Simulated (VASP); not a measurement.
# A VASP study of TaTeI (PBE + D3(BJ)): structure first, properties next, part 2 of 5

Aim: relax TaTeI, then compute properties on the relaxed cell. The cell is invented: other elements were put on sites of a known structure type. It may not be a known or stable phase.

VASP 6.6.1, plane waves and PAW; the level of theory is named at each step.

Still holding for the runs below: The k-mesh is coarse for a metal.

So far. Step 2 (Rough relaxation of the start cell): It ends with forces that vanish by symmetry and a pressure of -0.03 GPa.

## (3) Relaxing cell and atoms (PBE + D3(BJ))

Level of this step: PBE with D3(BJ); plane waves and PAW (Ta_pv, Te, I); invented cell (VASP).

Properties are meant for the cell that this level of theory prefers, so cell and atoms are relaxed first (ISIF = 3) until forces and stress are small; EDIFFG sets the threshold.

File INCAR:

```
SYSTEM = TaTeI
PREC = Accurate
ENCUT = 400
EDIFF = 1E-06
NELM = 100
ISMEAR = 0
SIGMA = 0.05
LREAL = .FALSE.
ALGO = Normal
GGA = PE
IVDW = 12
NBANDS = 18
LORBIT = 11
LWAVE = .FALSE.
LCHARG = .FALSE.
IBRION = 2
NSW = 60
ISIF = 3
EDIFFG = -0.01
```

File POSCAR:

```
TaTeI
1.0
    5.2027551402     -0.0000000002      0.0000000000
   -2.6013775757      4.5057181273      0.0000000000
    0.0000000000      0.0000000000      3.1462751261
Ta Te I
1 1 1
Direct
    0.0000000000      0.0000000000      0.0000000000
    0.6666666700      0.3333333300      0.5000000000
    0.3333333300      0.6666666700      0.5000000000
```

File KPOINTS:

```
Automatic mesh
0
Gamma
5 5 7
0 0 0
```

Potentials, in the order of the species: Ta_pv, Te and I (PBE family, release 64).

The run is started by

```console
> mpirun -np 1 vasp_std
```

Log:

```text
[... set-up lines as in an earlier step ...]
 entering main loop
       N       E                     dE             d eps       ncg     rms          rms(c)
DAV:   1     0.122112265298E+03    0.12211E+03   -0.99545E+03   728   0.966E+02
DAV:   2    -0.785663468487E+01   -0.12997E+03   -0.12764E+03  1014   0.232E+02
DAV:   3    -0.132187101807E+02   -0.53621E+01   -0.53139E+01   838   0.444E+01
DAV:   4    -0.133027981531E+02   -0.84088E-01   -0.84028E-01   940   0.605E+00
DAV:   5    -0.133043897269E+02   -0.15916E-02   -0.15915E-02   838   0.777E-01    0.187E+01
DAV:   6    -0.126986455067E+02    0.60574E+00   -0.56093E+00   768   0.947E+00    0.101E+01
DAV:   7    -0.125541416465E+02    0.14450E+00   -0.24233E+00   784   0.524E+00    0.665E+00
DAV:   8    -0.124629831247E+02    0.91159E-01   -0.68890E-01   776   0.364E+00    0.163E+00
DAV:   9    -0.124565952298E+02    0.63879E-02   -0.39461E-02   774   0.904E-01    0.487E-01
DAV:  10    -0.124563251467E+02    0.27008E-03   -0.17736E-03   804   0.222E-01    0.274E-01
DAV:  11    -0.124562362144E+02    0.88932E-04   -0.43434E-04   824   0.115E-01    0.763E-02
DAV:  12    -0.124561991569E+02    0.37058E-04   -0.31182E-04   812   0.740E-02    0.296E-02
DAV:  13    -0.124561890567E+02    0.10100E-04   -0.30564E-05   774   0.282E-02    0.159E-02
DAV:  14    -0.124561886579E+02    0.39879E-06   -0.57106E-07   432   0.504E-03
   1 F= -.14056932E+02 E0= -.14051137E+02  d E =-.140569E+02
 curvature:   0.00 expect dE= 0.000E+00 dE for cont linesearch  0.000E+00
 trial: gam= 0.00000 g(F)=  0.143E-43 g(S)=  0.361E-01 ort = 0.000E+00 (trialstep = 0.100E+01)
 search vector abs. value=  0.361E-01
 bond charge predicted
       N       E                     dE             d eps       ncg     rms          rms(c)
DAV:   1    -0.125553388377E+02   -0.99150E-01   -0.36432E+00   728   0.118E+01    0.185E+00
DAV:   2    -0.124793077911E+02    0.76031E-01   -0.26819E-01   858   0.210E+00    0.573E-01
DAV:   3    -0.124707876176E+02    0.85202E-02   -0.72415E-02   844   0.977E-01    0.357E-01
DAV:   4    -0.124661482550E+02    0.46394E-02   -0.18189E-02   800   0.549E-01    0.153E-01
DAV:   5    -0.124657911424E+02    0.35711E-03   -0.22890E-03   794   0.226E-01    0.114E-01
DAV:   6    -0.124657781210E+02    0.13021E-04   -0.11611E-04   860   0.523E-02    0.787E-02
DAV:   7    -0.124657810937E+02   -0.29727E-05   -0.33776E-05   846   0.299E-02    0.765E-03
DAV:   8    -0.124657806325E+02    0.46125E-06   -0.17266E-06   434   0.694E-03
   2 F= -.14068044E+02 E0= -.14062868E+02  d E =-.111111E-01
[...]
3 F= -.14070191E+02 E0= -.14064649E+02  d E =-.132587E-01
[...]
4 F= -.14070195E+02 E0= -.14064685E+02  d E =-.132630E-01
 curvature:  -0.30 expect dE=-0.208E-04 dE for cont linesearch -0.321E-07
 ZBRENT: accuracy reached
 trial: gam= 0.00368 g(F)=  0.658E-43 g(S)=  0.703E-04 ort =-0.626E-04 (trialstep = 0.946E+00)
 search vector abs. value=  0.703E-04
 bond charge predicted
       N       E                     dE             d eps       ncg     rms          rms(c)
DAV:   1    -0.124716352061E+02   -0.31857E-02   -0.91244E-03   774   0.730E-01    0.146E-01
DAV:   2    -0.124713961353E+02    0.23907E-03   -0.11208E-03   764   0.181E-01    0.612E-02
DAV:   3    -0.124713250837E+02    0.71052E-04   -0.36449E-04   756   0.587E-02    0.321E-02
DAV:   4    -0.124712958564E+02    0.29227E-04   -0.10884E-04   804   0.583E-02    0.233E-02
DAV:   5    -0.124712937929E+02    0.20634E-05   -0.71749E-06   832   0.151E-02    0.260E-02
DAV:   6    -0.124712932019E+02    0.59103E-06   -0.93067E-07   430   0.540E-03
   5 F= -.14070202E+02 E0= -.14064738E+02  d E =-.671462E-05
 trial-energy change:   -0.000007  1 .order   -0.000015   -0.000066    0.000036
 step:   0.4975(harm=  0.6103)  dis= 0.00000  next Energy=   -14.070212 (dE=-0.162E-04)
 reached required accuracy - stopping structural energy minimisation
```

Wall time 62 s (1 MPI rank of Intel Xeon Platinum 8488C (Sapphire Rapids), shared host); peak memory 0.19 GiB.

OUTCAR, selected parts (step 3):

```text
  LATTYP: Found a hexagonal cell.
 ALAT       =     5.2027551402
 C/A-ratio  =     0.6047325006

The static configuration has the point symmetry D_3h.

 Found     20 irreducible k-points:

   k-points           NKPTS =     20   k-points in BZ     NKDIM =     20   number of bands    NBANDS=     18

   dimension x,y,z NGX =    36 NGY =   36 NGZ =   24
   dimension x,y,z NGXF=    72 NGYF=   72 NGZF=   48

   ENCUT  =  400.0 eV  29.40 Ry    5.42 a.u.   8.48  8.48  5.13*2*pi/ulx,y,z

   NELECT =      24.0000    total number of electrons

 Edisp (eV)   -1.60175

 E-fermi :   8.5835

 k-point     1 :       0.0000    0.0000    0.0000
  band No.  band energies     occupation
    ...
      7       1.7969      2.00000
      8       5.4776      2.00000
      9       5.4776      2.00000
     10       5.5604      2.00000
     11       7.5537      2.00000
     12       8.7692      0.00000
     13       9.9382      0.00000
     14       9.9382      0.00000
     15       9.9704      0.00000
     16       9.9704      0.00000
    ...

 k-point     2 :       0.2000    0.0000    0.0000
  band No.  band energies     occupation
    ...
      7       2.2981      2.00000
      8       4.3842      2.00000
      9       5.7792      2.00000
     10       6.6762      2.00000
     11       7.5381      2.00000
     12       9.3526      0.00000
     13       9.9519      0.00000
     14      10.0694      0.00000
     15      10.1404      0.00000
     16      10.4393      0.00000
    ...

 Edisp (eV)   -1.59891

  Total      -0.01739    -0.01739    -0.02717     0.00000    -0.00000     0.00000
  in kB      -0.37745    -0.37745    -0.58990     0.00000    -0.00000     0.00000
  external pressure =       -0.45 kB  Pullay stress =        0.00 kB

  energy-cutoff  :      400.00
  volume of cell :       73.81
      direct lattice vectors                 reciprocal lattice vectors
     5.166638125 -0.000000000 -0.000000000     0.193549456  0.111745831 -0.000000000
    -2.583319068  4.474439875  0.000000000     0.000000000  0.223491661 -0.000000000
    -0.000000000  0.000000000  3.192586592     0.000000000 -0.000000000  0.313225647

 POSITION                                       TOTAL-FORCE (eV/Angst)
 -----------------------------------------------------------------------------------
     -0.00000      0.00000      0.00000        -0.000000     -0.000000      0.000000
      2.58332      1.49148      1.59629        -0.000000      0.000000      0.000000
     -0.00000      2.98296      1.59629         0.000000     -0.000000      0.000000
 -----------------------------------------------------------------------------------
    total drift:                                0.000006     -0.000003     -0.000000

  FREE ENERGIE OF THE ION-ELECTRON SYSTEM (eV)
  ---------------------------------------------------
  free  energy   TOTEN  =       -14.0702021585 eV

  energy  without entropy=      -14.0592741901  energy(sigma->0) =      -14.06473817

 total charge
# of ion       s       p       d       tot
------------------------------------------
    1        0.323   6.021   2.159   8.503
    2        1.455   1.775   0.091   3.320
    3        1.571   2.607   0.111   4.289
--------------------------------------------------
tot          3.349  10.402   2.361  16.113

[... 2 parts as in an earlier step ...]

[... 7 further parts left out ...]
```

Relaxation path:

```
step  energy less that of the first step (eV)  largest force (eV/Å)  pressure (GPa)  volume (Å³)
   1                                   0.0000                0.0000           -0.06        73.76
   2                                  -0.0111                0.0000            0.08        73.64
   3                                  -0.0133                0.0000            0.08        73.68
   4                                  -0.0133                0.0000            0.08        73.68
   5                                  -0.0133                0.0000           -0.04        73.81
```

```
conventional cell, symmetrised  before  after  change
                         a (Å)   5.203  5.167  -0.7 %
                         b (Å)   5.203  5.167  -0.7 %
                         c (Å)   3.146  3.193  +1.5 %
              volume (Å³/atom)   24.59  24.60  +0.1 %
```

The relaxed structure:

```
Ta Te I
1.0
     5.16664    0.00000    0.00000
    -2.58332    4.47444    0.00000
     0.00000    0.00000    3.19259
Ta Te I
1 1 1
Direct
  0.00000 0.00000 0.00000
  0.66667 0.33333 0.50000
  0.33333 0.66667 0.50000
```

This step gave:

| Item | Value |
| --- | --- |
| irreducible k-points | 20 |
| free energy (TOTEN) | -14.07 eV |
| energy at zero smearing | -14.06 eV |
| Fermi energy | 8.584 eV |
| pressure | -0.04483 GPa |
| SCF cycles over all ionic steps | 39 |

It ends with forces that vanish by symmetry and a pressure of -0.04 GPa.

## (4) Density, ELF and potential (PBE + D3(BJ))

The relaxed cell gets a fresh self-consistent run, on a basis set for its own volume, to fix the density and to check the remaining stress.

Edit INCAR of step 3 so:

```diff
@@ -14,6 +14,5 @@
 LWAVE = .FALSE.
-LCHARG = .FALSE.
-IBRION = 2
-NSW = 60
-ISIF = 3
-EDIFFG = -0.01
+LCHARG = .TRUE.
+ISIF = 2
+LELF = .TRUE.
+LVHAR = .TRUE.
```

File POSCAR:

```
TaTeI
1.0
    5.1666381252     -0.0000000002      0.0000000000
   -2.5833190681      4.4744398746      0.0000000000
    0.0000000000      0.0000000000      3.1925865917
Ta Te I
1 1 1
Direct
    0.0000000000      0.0000000000      0.0000000000
    0.6666666700      0.3333333300      0.5000000000
    0.3333333300      0.6666666700      0.5000000000
```

KPOINTS is that of step 3.

The run is started by

```console
> mpirun -np 1 vasp_std
```

Log:

```text
[... set-up lines as in an earlier step ...]
 entering main loop
       N       E                     dE             d eps       ncg     rms          rms(c)
DAV:   1     0.117074682460E+03    0.11707E+03   -0.99701E+03   760   0.962E+02
DAV:   2    -0.725574998513E+01   -0.12433E+03   -0.12223E+03   950   0.224E+02
DAV:   3    -0.132089075907E+02   -0.59532E+01   -0.58303E+01   872   0.448E+01
DAV:   4    -0.133246917875E+02   -0.11578E+00   -0.11529E+00   882   0.632E+00
DAV:   5    -0.133266416878E+02   -0.19499E-02   -0.19497E-02   866   0.870E-01    0.187E+01
DAV:   6    -0.126949024329E+02    0.63174E+00   -0.55746E+00   780   0.956E+00    0.102E+01
DAV:   7    -0.125528231632E+02    0.14208E+00   -0.21359E+00   802   0.499E+00    0.636E+00
DAV:   8    -0.124751249375E+02    0.77698E-01   -0.54325E-01   782   0.337E+00    0.180E+00
DAV:   9    -0.124724181485E+02    0.27068E-02   -0.15673E-02   836   0.646E-01    0.865E-01
DAV:  10    -0.124714512002E+02    0.96695E-03   -0.30437E-03   792   0.304E-01    0.262E-01
DAV:  11    -0.124713718837E+02    0.79317E-04   -0.31074E-04   870   0.979E-02    0.109E-01
DAV:  12    -0.124713554630E+02    0.16421E-04   -0.23104E-04   818   0.661E-02    0.253E-02
DAV:  13    -0.124713484839E+02    0.69791E-05   -0.36368E-05   794   0.291E-02    0.121E-02
DAV:  14    -0.124713483974E+02    0.86545E-07   -0.21818E-06   432   0.595E-03
   1 F= -.14070257E+02 E0= -.14064800E+02  d E =-.109146E-01
```

Run time: 28 s. Hardware: 1 MPI rank; peak memory 0.19 GiB.

From OUTCAR (step 4):

```text
  LATTYP: Found a hexagonal cell.
 ALAT       =     5.1666381252
 C/A-ratio  =     0.6179233990

The static configuration has the point symmetry D_3h.

 Found     20 irreducible k-points:

   ENCUT  =  400.0 eV  29.40 Ry    5.42 a.u.   8.43  8.43  5.21*2*pi/ulx,y,z

   NELECT =      24.0000    total number of electrons

 E-fermi :   8.5838

 k-point     1 :       0.0000    0.0000    0.0000
  band No.  band energies     occupation
    ...
      7       1.7969      2.00000
      8       5.4775      2.00000
      9       5.4775      2.00000
     10       5.5604      2.00000
     11       7.5537      2.00000
     12       8.7694      0.00000
     13       9.9387      0.00000
     14       9.9387      0.00000
     15       9.9708      0.00000
     16       9.9708      0.00000
    ...

 k-point     2 :       0.2000    0.0000    0.0000
  band No.  band energies     occupation
    ...
      7       2.2981      2.00000
      8       4.3842      2.00000
      9       5.7792      2.00000
     10       6.6763      2.00000
     11       7.5380      2.00000
     12       9.3528      0.00000
     13       9.9522      0.00000
     14      10.0697      0.00000
     15      10.1409      0.00000
     16      10.4396      0.00000
    ...

 Edisp (eV)   -1.59891

  Total      -0.02272    -0.02272    -0.03412     0.00000    -0.00000     0.00000
  in kB      -0.49321    -0.49321    -0.74064     0.00000    -0.00000     0.00000
  external pressure =       -0.58 kB  Pullay stress =        0.00 kB

  energy-cutoff  :      400.00
  volume of cell :       73.81
      direct lattice vectors                 reciprocal lattice vectors
     5.166638125 -0.000000000  0.000000000     0.193549456  0.111745831  0.000000000
    -2.583319068  4.474439875  0.000000000     0.000000000  0.223491661  0.000000000
     0.000000000  0.000000000  3.192586592     0.000000000  0.000000000  0.313225647

 POSITION                                       TOTAL-FORCE (eV/Angst)
 -----------------------------------------------------------------------------------
      0.00000      0.00000      0.00000         0.000000     -0.000000      0.000000
      2.58332      1.49148      1.59629         0.000000      0.000000      0.000000
     -0.00000      2.98296      1.59629        -0.000000     -0.000000      0.000000
 -----------------------------------------------------------------------------------
    total drift:                                0.000006     -0.000003     -0.000000

  FREE ENERGIE OF THE ION-ELECTRON SYSTEM (eV)
  ---------------------------------------------------
  free  energy   TOTEN  =       -14.0702573540 eV

  energy  without entropy=      -14.0593427543  energy(sigma->0) =      -14.06480005

 total charge
# of ion       s       p       d       tot
------------------------------------------
    1        0.323   6.021   2.159   8.503
    2        1.455   1.775   0.091   3.321
    3        1.571   2.607   0.111   4.289
--------------------------------------------------
tot          3.349  10.403   2.361  16.112

[... 4 parts as in an earlier step ...]

[... 6 further parts left out ...]
```

This step gave:

- SCF cycles: 14
- pressure: -0.05757 GPa

Valence electrons inside each PAW sphere by angular momentum. Sphere charges, by row:

```
atom  s (e)  p (e)  d (e)  tot (e)
 Ta1  0.323  6.021  2.159    8.503
 Te2  1.455  1.775  0.091    3.321
  I3  1.571  2.607  0.111    4.289
```

Electrostatic potential energy in the ab plane at fractional z = 0.500, with atoms of Te and I within 0.2 Å of it. With pseudopotentials it is smooth inside the atoms' cores, unlike the true potential.

Ten even steps from '_' (-99 eV) to '@' (2 eV), each cell a mean:
```
@@@@@@@@@@@@@@@@@@@@@@@@@@@@
@@@@@@@@%%##**##@@@@@@@@@@@@
@@@@@@%%==::::++%%@@@@@@@@@@
@@@@%%==____..++@@@@@@@@@@@@
@@@@**..____::##@@@@@@@@@@@@
@@%%==..__..++@@@@@@@@@@@@@@
@@%%++----**%%@@@@##++**%%@@
@@@@%%##%%@@@@%%++::..--**@@
@@@@@@@@@@@@@@**..____::##@@
@@@@@@@@@@@@%%--____..++%%@@
@@@@@@@@@@@@##--....==%%@@@@
@@@@@@@@@@@@%%++==**%%@@@@@@
@@@@@@@@@@@@@@%%%%@@@@@@@@@@
@@@@@@@@@@@@@@@@@@@@@@@@@@@@
```
Columns run along a (5.2 Å; values clipped at the 3rd and 97th percentile), rows up along b (5.2 Å). Atoms in or near the plane, at fractional coordinates: Te at (0.67, 0.33), I at (0.33, 0.67).

ELF in the ab plane at fractional z = 0.500, with atoms of Te and I within 0.2 Å of it. It is the smooth field of the valence electrons, not physical close to the nuclei.

Ten even steps from '0' (0.22) to '9' (0.83), each cell a mean:
```
53101344310146
31147898730144
00489999830122
03898799710121
05986699402441
17987895147872
27999962589983
16998515899983
03552148977983
00100389878972
00001699999851
33213689998522
55322456653224
65300012100136
```
Columns run along a (5.2 Å), rows up along b (5.2 Å). Atoms in or near the plane, at fractional coordinates: Te at (0.67, 0.33), I at (0.33, 0.67).

Valence density in the ab plane at fractional z = 0.500, with atoms of Te and I within 0.2 Å of it. It is the smooth field of the valence electrons, not physical close to the nuclei.

Ten even steps from '_' (-0.31 e/Å³) to '@' (0.66 e/Å³), each cell a mean:
```
++++====++******++++====++++
======++##@@@@%%**++====++++
====++%%@@%%@@@@##++========
==++%%@@++::##@@##++========
++**@@##__..%%@@**++++++++==
++##@@##==##@@##++++******++
**%%@@@@@@@@##****##%%%%##**
++**%%%%%%**++**%%**++##%%**
++++****++++**%%**..::####++
==========++####--__==##**++
==========++####++++####++==
==========++##%%%%%%##++====
++++======++**####**++====++
++++======++++**++++======++
```
Columns run along a (5.2 Å), rows up along b (5.2 Å). Atoms in or near the plane, at fractional coordinates: Te at (0.67, 0.33), I at (0.33, 0.67).

In this run the pressure is -0.06 GPa, small enough to go on.

(Continued in part 3 of 5.)

[Lines on the potential files, build, host, timing and source positions are cut from VASP's logs without a mark.]

[Logs are printed without paths, hosts, clocks, repeated set-up lines and the standing remarks that a program may print on its own settings, such as how far it seeks lower states.]

[Hosts, paths, dates, database ids (printed as entryN), source tags and the programs' standing remarks are cut or masked in the printed files.]

[A measured line is paired with the nearest computed mode of its activity, which favours agreement.]

[In band tables of VASP the shares of atoms and orbitals are scaled to a sum of 1 inside the atoms' spheres.]
